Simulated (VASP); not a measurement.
A 63-atom supercell of SiC (zinc blende) holds C vacancy in charge state +2. It is relaxed twice, with the total moment held at 0 and at 2 μB. All values below come from PBE GGA, VASP's PBE PAW potentials (set 64) (plane waves; VASP). Numerical set-up: PREC = Normal, LREAL = Auto, ISYM = 0, NELECT = 250.0, EDIFF = 1E-5, 400 eV cut-off, 1×1×1 Γ-centred mesh, Gaussian smearing of 0.050 eV, potentials Si C.

The cell is charged, with a uniform compensating background. The supercell is sampled at Γ alone, which is coarse: total energies, pressure and levels can be off, energies of defects by several tenths of an eV.

Task: Which spin state lies lower, and by how much?

Result: The state with 0 μB lies lower, by 1.54 eV.

The cell is a supercell with a defect, built from SiC (zinc blende).
